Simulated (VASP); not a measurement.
All values below come from PBE GGA, VASP's PBE PAW potentials (set 64) (plane waves; VASP).

VASP input:

INCAR:
```
SYSTEM = Tl
PREC = Accurate
ENCUT = 500
EDIFF = 1E-6
NELM = 100
ALGO = Normal
LREAL = .FALSE.
LASPH = .TRUE.
ISMEAR = 1
SIGMA = 0.1
GGA = PE
LMAXMIX = 4
LWAVE = .FALSE.
LCHARG = .FALSE.
IBRION = 2
ISIF = 3
NSW = 40
EDIFFG = -0.02
PSTRESS = 300
```

KPOINTS:
```
Automatic
0
gamma
13 13 7
```

File POSCAR:
```
Tl
1
    1.5630125068    -2.7072177165     0.0000000000
    1.5630125068     2.7072177165    -0.0000000000
    0.0000000000    -0.0000000000     5.0154457915
Tl
2
Direct
  0.3333330000   0.6666670000   0.2500000000
  0.6666670000   0.3333330000   0.7500000000
```

POTCAR, in this order: Tl_d (PBE.64 set). Program: vasp_std.

Unless said otherwise, spin-orbit coupling is left out, though it shifts the bands of the heavy elements here.

Question: What does the run give for the energy per atom (σ→0) and band gap (on the k-mesh)?

Answer: 
| Item | Value |
|---|---|
| energy per atom (σ→0) | -1.594 eV/atom |
| band gap (on the k-mesh) | none (metal, semimetal or under 0.01 eV) |

OSZICAR:
```
...
DAV:   5    -0.330355479468E+01   -0.80373E-04   -0.80372E-04  3353   0.237E-01    0.858E+00
DAV:   6    -0.321107639984E+01    0.92478E-01   -0.13859E-01  3104   0.379E+00    0.550E+00
DAV:   7    -0.319019369326E+01    0.20883E-01   -0.93859E-02  3034   0.312E+00    0.718E-01
DAV:   8    -0.318740532890E+01    0.27884E-02   -0.15817E-02  2962   0.115E+00    0.699E-02
DAV:   9    -0.318741513577E+01   -0.98069E-05   -0.98160E-05  3382   0.930E-02    0.172E-02
DAV:  10    -0.318741962972E+01   -0.44940E-05   -0.13940E-05  3078   0.409E-02    0.642E-03
DAV:  11    -0.318741995642E+01   -0.32670E-06   -0.38835E-06  3001   0.177E-02
   1 F= 0.47601772E+01 E0= 0.47605225E+01  d E =0.476018E+01
```

The compound is Tl in the hcp structure. It was relaxed first under an external pressure of 30 GPa. With PSTRESS set, F and E0 in the last line of OSZICAR include the pressure–volume term for the whole cell; the energy per atom in the table leaves it out.
